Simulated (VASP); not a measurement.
Write the native input for VASP 6.6.1 that does the following.

```
Task                   : single point
Functional             : PBE
Potentials or basis    : VASP PAW PBE potentials, release 64 (F, Ba_sv, Pb_d)
Cutoff                 : 520 eV
k mesh                 : 2 × 3 × 3
Occupations            : fermi-dirac, width 0.05 eV
Spin                   : no spin polarisation
Dipole correction      : no
Further INCAR settings : LREAL = Auto; ALGO = Fast; EDIFF = 1e-07; NBANDS = 76
```

The structure of Ba2Pb2F11 (a cell with a defect) lies in POSCAR:

```
Ba2Pb2F11
1.0
   10.0647490000     -0.0102870000     -0.0299090000
   -0.6035760000      4.9219660000      0.0085270000
   -0.6124920000     -0.6569660000      5.0122840000
F Ba Pb
11 2 2
Direct
    0.1333222391      0.2682903578      0.8367199111
    0.4179088649      0.2536648441      0.2832866685
    0.8888472382      0.2181583753      0.2647466296
    0.1300792696      0.8613495120      0.2922737047
    0.6428097056      0.8521022810      0.3310702106
    0.3521907464      0.7405673087      0.1428097162
    0.8625381793      0.7370378265      0.1335444945
    0.3782531305      0.1463456955      0.7225205681
    0.8894320707      0.1230776015      0.7187193585
    0.0608609428      0.7359061898      0.6787644551
    0.5635495025      0.7162418549      0.7328534871
    0.2432305723      0.5007278212      0.4996365084
    0.7684972979      0.4935423563      0.4700291424
    0.0099554800      0.9641953281      0.9902631345
    0.5053693806      0.0317956698      0.0146513987
```

The cell was built by a generator and needn't be a form met in nature.

One way to write it, as run:

INCAR

```
  PREC = Accurate
  ENCUT = 520
  EDIFF = 1E-7
  ISMEAR = -1
  SIGMA = 0.05
  LREAL = Auto
  LASPH = True
  NELM = 100
  ALGO = Fast
  ISIF = 2
  LWAVE = False
  LCHARG = False
  GGA = PE
  NBANDS = 76
```

KPOINTS

```
regular mesh
0
Gamma
  2 3 3
```

Potentials or basis: VASP PAW PBE potentials, release 64 (F, Ba_sv, Pb_d).

The run is started by

```bash
$ cat potpaw_PBE.64/F/POTCAR potpaw_PBE.64/Ba_sv/POTCAR potpaw_PBE.64/Pb_d/POTCAR > POTCAR
$ mpirun -np 1 vasp_std > vasp.out
```

Results of the run:

The pressure is 12.2 GPa and the largest force is 3.786 eV/Å. The band gap on the k mesh is none (metal or under the smearing width).

Caveat: the k mesh is coarse (spacing up to 0.43 Å⁻¹), so the values aren't converged; an odd number of electrons without spin polarisation forces a metal; a magnetic or distorted state may lie lower.

Wall time 8.1 min on 1 thread of Intel(R) Xeon(R) 6975P-C (Granite Rapids) (shared host), peak memory 0.41 GiB.
